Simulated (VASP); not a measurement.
These are PBE GGA, VASP's PBE PAW potentials (set 64) (plane waves; VASP 6.6.1) values and carry that method's errors.

VASP input:

### KPOINTS
```
Regular mesh
0
G
12 12 8
```

### INCAR
```
PREC  =  Accurate
LMAXMIX  =  6   # l cut-off of mixed one-centre charges
SIGMA  =  0.1   # width (eV)
ISMEAR  =  1   # Methfessel-Paxton
ENCUT  =  480   # plane-wave cut-off (eV)
LASPH  =  .TRUE.
GGA  =  PE
EDIFF  =  1E-7   # SCF stop (eV)
LREAL  =  .FALSE.
ISIF  =  2
SYSTEM  =  Hf
ALGO  =  Normal   # blocked Davidson
NELM  =  100   # most electronic steps
LCHARG  =  .FALSE.
LWAVE  =  .FALSE.
```

### POSCAR
```
Hf
1.0
  1.6004587090  -2.8136568974   0.0000000000
  1.6004587090   2.8136568974   0.0000000000
  0.0000000000   0.0000000000   5.1345942187
Hf
2
Cart
  1.6004587090   0.9378875082   1.2836485547
  1.6004587090  -0.9378875082   3.8509456640
```

POTCAR, in this order: Hf_pv (PBE.64 set). Program: vasp_std.

Unless said otherwise, spin-orbit coupling is left out, though it shifts the bands of the heavy elements here.

Question: Predict the energy per atom (σ→0), pressure, band gap (on the k-mesh).

Answer: 
```
Quantity                                                     Value
------------------------  ----------------------------------------
energy per atom (σ→0)                               -9.916 eV/atom
band gap (on the k-mesh)  none (metal, semimetal or under 0.01 eV)
pressure                                                 -3.06 GPa
```

OSZICAR:
```
...
DAV:   7    -0.198439274466E+02    0.19084E+00   -0.91910E-01  6492   0.697E+00    0.192E+00
DAV:   8    -0.198328189333E+02    0.11109E-01   -0.62879E-02  6644   0.190E+00    0.556E-01
DAV:   9    -0.198329232229E+02   -0.10429E-03   -0.13177E-03  8414   0.299E-01    0.237E-01
DAV:  10    -0.198329072257E+02    0.15997E-04   -0.39291E-05  7210   0.502E-02    0.172E-01
DAV:  11    -0.198329118194E+02   -0.45937E-05   -0.54494E-06  7892   0.208E-02    0.180E-02
DAV:  12    -0.198329120704E+02   -0.25098E-06   -0.78031E-07  7146   0.656E-03    0.301E-03
DAV:  13    -0.198329120634E+02    0.69872E-08   -0.26730E-08  4786   0.163E-03
   1 F= -.19832912E+02 E0= -.19832493E+02  d E =-.125752E-02
```

The compound is Hf in the hcp structure. This cell was strained or had an atom moved on purpose.
